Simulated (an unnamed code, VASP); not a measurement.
## GeS (GeS monolayer): VASP beside the unnamed code

Aim: how closely do two programs agree when they are given the same cell, functional and k mesh?

Method: plane waves, with VASP 6.6.1 beside it; band structure at PBE with D3(BJ), spin-orbit coupling, single point at PBE with D3(BJ) and band structure at PBE with D3(BJ), in the unnamed code.

## 1. Set-up

The cell holds 4 atoms: 2 Ge and 2 S. Cell: a = 4.237 Å, b = 3.717 Å, c = 22.000 Å, α = 90.0°, β = 90.0°, γ = 90.0°. Vacuum lies along c.

## 2. The unnamed code: band structure, PBE with D3(BJ), spin-orbit coupling

The unnamed code runs on its fully relativistic PAW (standard-fr) files.

Levels along a path test the potential and the projectors away from the mesh points.

Input file input.yaml:

```yaml
crystal:
  lattice:
    - [4.2368663771, 0.0, 0.0]
    - [0.0, 3.7167684553, 0.0]
    - [0.0, 0.0, 22.0]
  atoms:
    - { symbol: Ge, position: [0.1144673037, 0.0, 0.5578900923] }
    - { symbol: Ge, position: [0.6144673037, 0.5, 0.4421099077] }
    - { symbol: S, position: [0.5055326963, 0.5, 0.5497617411] }
    - { symbol: S, position: [0.0055326963, 0.0, 0.4502382589] }
hamiltonian:
  xc: pbe
  pseudopotentials: { kind: paw_fr }
  dispersion: d3bj
magnetization:
  noncollinear: true
  spin_orbit: true
kpoints:
  mp_grid: { grid: [7, 8, 1] }
  band_path:
    path:
      - [0.0, 0.0, 0.0]
      - [-0.07692, 0.0, 0.0]
      - [-0.15385, 0.0, 0.0]
      - [-0.26923, 0.0, 0.0]
      - [-0.34615, 0.0, 0.0]
      - [-0.38462, 0.0, 0.0]
      - [-0.42308, 0.0, 0.0]
      - [-0.5, 0.0, 0.0]
      - [-0.5, -0.07692, 0.0]
      - [-0.5, -0.19231, 0.0]
      - [-0.5, -0.26923, 0.0]
      - [-0.5, -0.34615, 0.0]
      - [-0.5, -0.46154, 0.0]
      - [-0.5, -0.5, 0.0]
      - [-0.42308, -0.5, 0.0]
      - [-0.30769, -0.5, 0.0]
      - [-0.23077, -0.5, 0.0]
      - [-0.11538, -0.5, 0.0]
      - [-0.03846, -0.5, 0.0]
      - [0.0, -0.5, 0.0]
      - [0.0, -0.38462, 0.0]
      - [0.0, -0.30769, 0.0]
      - [0.0, -0.23077, 0.0]
      - [0.0, -0.11538, 0.0]
      - [0.0, -0.03846, 0.0]
      - [-0.03846, -0.03846, 0.0]
      - [-0.11538, -0.11538, 0.0]
      - [-0.19231, -0.19231, 0.0]
      - [-0.30769, -0.30769, 0.0]
      - [-0.38462, -0.38462, 0.0]
      - [-0.5, -0.5, 0.0]
    npoints: 1
scf:
  occupations: { method: gaussian, width: 0.03 }
  n_extra_bands: 16
efield:
  axis: 3
  dipole_correction: true
  ramp_width: 0.04
output:
  forces: true
  eigenvalues: true
```

Started as:

```
$ dft run input.yaml --threads 4 --pin off --max-ram 9216MiB --backend cpu --events-out ev --progress --plain --runs-dir out
```

Numbers of over 12 decimals in the logs are rounded to 6 here.

The program printed:

```text
scf.n_extra_bands = 16 over 40 filled bands (N_el = 40.0): the run solves 56 bands
Engine: dft, aarch64-unknown-linux-gnu
Pseudopotentials: kind: paw_fr
Pseudopotential: Ge, paw_fr, valence charge 14, recommended cutoff 420 eV (normal), Ge.paw#standard-fr
Pseudopotential: S, paw_fr, valence charge 6, recommended cutoff 420 eV (normal), S.paw#standard-fr
Functional definition: PBE
  parameter kappa = 0.804
  parameter beta = 0.066725
  exchange = pbe_x(kappa = kappa, mu = beta*pi^2/3)
  correlation = pbe_c(beta = beta)
non-collinear run that drives no moment, with spin-orbit: no starting moment large enough to seed its density (crystal.atoms[].spin), no starting occupations that ask for one, no magnetisation constraint and no magnetic field, so the semilocal B_xc is pinned to zero
Crystal: 4 atoms, lattice volume = 346.444 Å³
Basis set: ecut = 420 eV, 6771 PW (Γ), exchange–correlation on 60×50×300 points (8 copies of the dense FFT grid, shifted against one another)
Bands: 56, of which v1, the nominal top of the filled ones, is band 40 counted from 1 (39 counted from 0)
Symmetry: 2 space group operations + 2 with time reversal
k-points: 20 of 56 (time reversal used)
Projection manifold: j_resolved (fully-relativistic pseudo-atomic orbitals)
Non-local potential: Ge, projectors of the file, l = 0: 2, l = 1: 4, l = 2: 6, l = 3: 2
Non-local potential: S, projectors of the file, l = 0: 2, l = 1: 4, l = 2: 4
PAW form: soft (Blöchl's): semilocal exchange-correlation on the pseudo side does not see the compensation charge
PAW one-centre angular grid: Ge, 590 points (default); XC on 64 Gauss nodes
PAW one-centre angular grid: S, 110 points (default); XC on 64 Gauss nodes
Initial density: superposition of atomic densities (neutral atoms: chi_scale 0, normalization atom)
Initial wavefunctions: pseudopotential atomic-orbital guess
Functional: x = pbe(κ = 0.804, μ = 0.219515), c = pbe(β = 0.066725)
SCF iter   1: F=—  HF=-10396.620175 eV  |F-HF|=—  |Δ(HF+E_count)|=         —  Δρ=1.81e-2  dr2=1.94e0  dr2_m=0.00e0 (ungated)  ethr=3.10e-3  |M|=0.00e0 ∫|m|=0.00e0 μB  |m|>n=0.0e0 m-floor=0.0e0 τ_xc=0.0e0  β_m=0.30  p=0.000 e·Å  D=3.11e-14 V/Å  ΔV_dip=-0.00 eV  dr2_dipole=5.73e-10  V_vac-E_F(+/−)=5.35/5.35 eV  ⟨swp⟩=9.1  Hψ=5906  notcnv=0  defer=29
efield: sawtooth ramp at fractional position 0.9800 (placed from the atoms, in the widest stretch of the axis that holds none; the zero of the levels goes with the place), width 0.0400; the density the first Hamiltonian is built on has a dipole p = 0.000 e·Å; the dipole correction subtracts the counter field D = 3.11e-14 V/Å, which shifts the + side's vacuum level by -0.00 eV against the − side's; the planar-averaged density in the ramp window peaks in size at 6.6e-7 e/Å³
preconditioner: auto → Resta (q_TF=auto, 1.904 Å⁻¹)  ε∞=1.8  [insulator: Δε(μ)=1.913 eV  Ē_g=10.229 eV  σ=0.030 eV  W_gap=1.00  n_scr=44 (ndim 8)  ℏωp=8.9 eV  f_vac=0.692  D(μ)=0.00/eV (n_scr^D=0)  ε∞_Penn≈1.8  vacuum switching on, ρ_ref=7.6e-3 e/Å³]
spin=Noncollinear: Resta preconditioning applied to the charge; magnetization (m_x, m_y, m_z) channels mix plain (no charge-response kernel on spin).
SCF iter   2: F=—  HF=-10396.176577 eV  |F-HF|=—  |Δ(HF+E_count)|=   4.44e-1  Δρ=1.01e-2  dr2=3.99e-1  dr2_m=0.00e0 (ungated)  ethr=3.10e-3  |M|=0.00e0 ∫|m|=0.00e0 μB  |m|>n=0.0e0 m-floor=0.0e0 τ_xc=0.0e0  β_m=0.41  p=-0.000 e·Å  D=-2.80e-6 V/Å  ΔV_dip=0.00 eV  dr2_dipole=6.65e-10  V_vac-E_F(+/−)=4.85/4.85 eV  ⟨swp⟩=2.0  Hψ=1594  notcnv=0  defer=186
SCF iter   3: F=—  HF=-10396.108931 eV  |F-HF|=—  |Δ(HF+E_count)|=   6.76e-2  Δρ=4.41e-3  dr2=4.83e-2  dr2_m=0.00e0 (ungated)  ethr=9.96e-4  |M|=0.00e0 ∫|m|=0.00e0 μB  |m|>n=0.0e0 m-floor=0.0e0 τ_xc=0.0e0  β_m=0.64  p=0.000 e·Å  D=1.01e-5 V/Å  ΔV_dip=-0.00 eV  dr2_dipole=5.96e-9  V_vac-E_F(+/−)=4.40/4.40 eV  ⟨swp⟩=2.0  Hψ=1355  notcnv=0  defer=186
SCF iter   4: F=—  HF=-10396.110932 eV  |F-HF|=—  |Δ(HF+E_count)|=   2.00e-3  Δρ=4.93e-4  dr2=1.11e-3  dr2_m=0.00e0 (ungated)  ethr=1.21e-4  |M|=0.00e0 ∫|m|=0.00e0 μB  |m|>n=0.0e0 m-floor=0.0e0 τ_xc=0.0e0  β_m=0.73  p=-0.000 e·Å  D=-5.90e-5 V/Å  ΔV_dip=0.00 eV  dr2_dipole=2.29e-7  V_vac-E_F(+/−)=4.13/4.13 eV  ⟨swp⟩=3.0  Hψ=1770  notcnv=0  defer=186
SCF iter   5: F=—  HF=-10396.111112 eV  |F-HF|=—  |Δ(HF+E_count)|=   1.80e-4  Δρ=1.80e-4  dr2=1.56e-4  dr2_m=0.00e0 (ungated)  ethr=2.77e-6  |M|=0.00e0 ∫|m|=0.00e0 μB  |m|>n=0.0e0 m-floor=0.0e0 τ_xc=0.0e0  β_m=0.66  p=0.000 e·Å  D=1.96e-4 V/Å  ΔV_dip=-0.00 eV  dr2_dipole=2.72e-6  V_vac-E_F(+/−)=4.10/4.10 eV  ⟨swp⟩=2.0  Hψ=1741  notcnv=0  defer=186
SCF iter   6: F=—  HF=-10396.111077 eV  |F-HF|=—  |Δ(HF+E_count)|=   3.55e-5  Δρ=5.81e-5  dr2=3.80e-5  dr2_m=0.00e0 (ungated)  ethr=3.91e-7  |M|=0.00e0 ∫|m|=0.00e0 μB  |m|>n=0.0e0 m-floor=0.0e0 τ_xc=0.0e0  β_m=0.65  p=-0.001 e·Å  D=-3.07e-4 V/Å  ΔV_dip=0.01 eV  dr2_dipole=6.68e-6  V_vac-E_F(+/−)=4.10/4.09 eV  ⟨swp⟩=2.0  Hψ=1734  notcnv=0  defer=186
SCF iter   7: F=—  HF=-10396.111021 eV  |F-HF|=—  |Δ(HF+E_count)|=   5.52e-5  Δρ=4.35e-5  dr2=5.17e-5  dr2_m=0.00e0 (ungated)  ethr=9.50e-8  |M|=0.00e0 ∫|m|=0.00e0 μB  |m|>n=0.0e0 m-floor=0.0e0 τ_xc=0.0e0  β_m=0.50  p=0.001 e·Å  D=4.18e-4 V/Å  ΔV_dip=-0.01 eV  dr2_dipole=1.22e-5  V_vac-E_F(+/−)=4.09/4.10 eV  ⟨swp⟩=2.0  Hψ=1307  notcnv=0  defer=186
SCF iter   8: F=—  HF=-10396.111016 eV  |F-HF|=—  |Δ(HF+E_count)|=   5.20e-6  Δρ=1.93e-5  dr2=7.59e-6  dr2_m=0.00e0 (ungated)  ethr=9.50e-8  |M|=0.00e0 ∫|m|=0.00e0 μB  |m|>n=0.0e0 m-floor=0.0e0 τ_xc=0.0e0  β_m=0.59  p=0.000 e·Å  D=1.59e-4 V/Å  ΔV_dip=-0.00 eV  dr2_dipole=1.74e-6  V_vac-E_F(+/−)=4.09/4.10 eV  ⟨swp⟩=2.0  Hψ=1059  notcnv=0  defer=186
SCF iter   9: F=—  HF=-10396.111016 eV  |F-HF|=—  |Δ(HF+E_count)|=   4.23e-7  Δρ=5.91e-6  dr2=6.08e-7  dr2_m=0.00e0 (ungated)  ethr=1.90e-8  |M|=0.00e0 ∫|m|=0.00e0 μB  |m|>n=0.0e0 m-floor=0.0e0 τ_xc=0.0e0  β_m=0.69  p=0.000 e·Å  D=4.17e-5 V/Å  ΔV_dip=-0.00 eV  dr2_dipole=1.28e-7  V_vac-E_F(+/−)=4.09/4.09 eV  ⟨swp⟩=2.0  Hψ=1055  notcnv=0  defer=186
SCF iter  10: F=-10396.111016 eV  HF=-10396.111016 eV  |F-HF|=6.57e-9  |Δ(HF+E_count)|=   1.11e-8  Δρ=9.69e-7  dr2=1.11e-8  dr2_m=0.00e0 (ungated)  ethr=2.50e-10  |M|=0.00e0 ∫|m|=0.00e0 μB  |m|>n=0.0e0 m-floor=0.0e0 τ_xc=0.0e0  p=0.000 e·Å  D=6.59e-6 V/Å  ΔV_dip=-0.00 eV  dr2_dipole=2.40e-9  V_vac-E_F(+/−)=4.09/4.09 eV  ⟨swp⟩=17.4  Hψ=6291  notcnv=0
SCF 1 converged in 10 iterations: F = -10396.111016 eV  dr2 = 1.11e-8
  greatest PAW one-centre occupation: 0.998 electrons in one spin orbital (limit 2), on the Ge atom at site 1 (counted from 0), in its partial waves of l = 2
NSCF: frozen V_eff on 31 k-points
efield: sawtooth ramp at fractional position 0.9800 (kept from the solve that this one continues, or follows in the run), width 0.0400; the density the first Hamiltonian is built on has a dipole p = 0.000 e·Å; the dipole correction subtracts the counter field D = 6.59e-6 V/Å, which shifts the + side's vacuum level by -0.00 eV against the − side's; the planar-averaged density in the ramp window peaks in size at 4.7e-7 e/Å³
SCF converged after 10 iterations
Magnetization: |M| = 0.0000 μB,  M = (+0.0000, +0.0000, +0.0000) μB
Absolute magnetization: 0.0000 μB (∫|m|)
  site 0: m = (+0.0000, +0.0000, +0.0000) μB, |m| = 0.0000 μB  (R = 1.00 Å)
  site 1: m = (+0.0000, +0.0000, +0.0000) μB, |m| = 0.0000 μB  (R = 1.00 Å)
  site 2: m = (+0.0000, +0.0000, +0.0000) μB, |m| = 0.0000 μB  (R = 1.00 Å)
  site 3: m = (+0.0000, +0.0000, +0.0000) μB, |m| = 0.0000 μB  (R = 1.00 Å)
Free energy (F): -10396.111016 eV
Harris-Foulkes:  -10396.111016 eV  (|F-HF|=6.57e-9)
Internal energy: -10396.111016 eV  (E = F + TS)
E sigma→0 (E₀):  -10396.111016 eV
Fermi energy:    -1.182063 eV
Dipole field:    D = -0.000043 V/Å  (p = -0.000083 e·Å, saw-weighted, corrected)
Work function:   Φ+ = 4.0940 eV   Φ− = 4.0931 eV
Levels:          The Fermi level and band energies are counted from a zero that moves with the ramp; work functions are not
--- Per-component energies (eV) ---
  E_band       = -671.534757
  E_kinetic    = 430.707546
  E_local      = -26465.776168  (includes V_loc(G=0)·N_el)
  E_nonlocal   = 885.636806
  E_hartree    = 12698.199908
  E_xc         = -343.803669
  E_vxc        = -301.387072  (∫ρ·V_xc dr)
  E_paw        = -5230.680681  (= ΣΔE_a)
  E_vpaw       = -617.115626  (= ΣTr[D̂ρ^β])
  E_aug_tail   = 0.000591  (compensation charges beyond the density's cutoff)
  E_efield     = 0.000000  (sawtooth field / dipole correction)
  E_vefield    = 0.000000  (∫n·V_field dr)
  E_ewald      = 7630.487331
  E_disp       = -0.882679  (pairwise vdW)
  E_smearing   = -0.000000  (= −TS)
  E_closure    = -0.000000  (closes the sum)
  Σ components = -10396.111016   (vs F -10396.111016, Δ=0.00e0)
--- Forces (eV/Å), atoms counted from 1 ---
  atom   1  Ge     0.04283965     0.00000000    -0.05869151
  atom   2  Ge     0.04282656     0.00000000     0.05859368
  atom   3  S     -0.04285167     0.00000000    -0.05002718
  atom   4  S     -0.04281448     0.00000000     0.05015059
  max |Σ_I F_I| component: 2.56e-5 eV/Å
--- Band table (eV; the first three rows and the last of 20) ---
  k-point 0: bands = [... 36 lower, -3.6188, -3.6188, -2.1047, -2.1047, -0.2659, -0.2659, 1.0031, 1.0031, ... 12 higher]
  k-point 1: bands = [... 36 lower, -3.3653, -3.2944, -2.1923, -2.1888, -0.1486, -0.1477, 1.3326, 1.4590, ... 12 higher]
  k-point 2: bands = [... 36 lower, -2.9734, -2.9201, -2.4852, -2.4768, 0.1874, 0.2164, 0.3219, 0.3595, ... 12 higher]
  k-point 19: bands = [... 36 lower, -3.4391, -3.4359, -3.4022, -3.3984, 1.5923, 1.6182, 1.6347, 1.6499, ... 12 higher]
```

Run time: 2 min. Hardware: 4 threads of Arm Neoverse N1, shared host; peak memory 1.9 GiB; 6.8 min of CPU time.

The column dr2 measures how far the density is from self-consistency, as an energy; F and HF (Harris–Foulkes) agree once it is small.

[end of part 1 of 2]

[Lines on the potential files, build, host, timing and source positions are cut from VASP's logs without a mark.]

[Logs are printed without paths, hosts, clocks, repeated set-up lines and the standing remarks that a program may print on its own settings, such as how far it seeks lower states.]

[Hosts, paths, dates, database ids (printed as entryN), source tags and the programs' standing remarks are cut or masked in the printed files.]
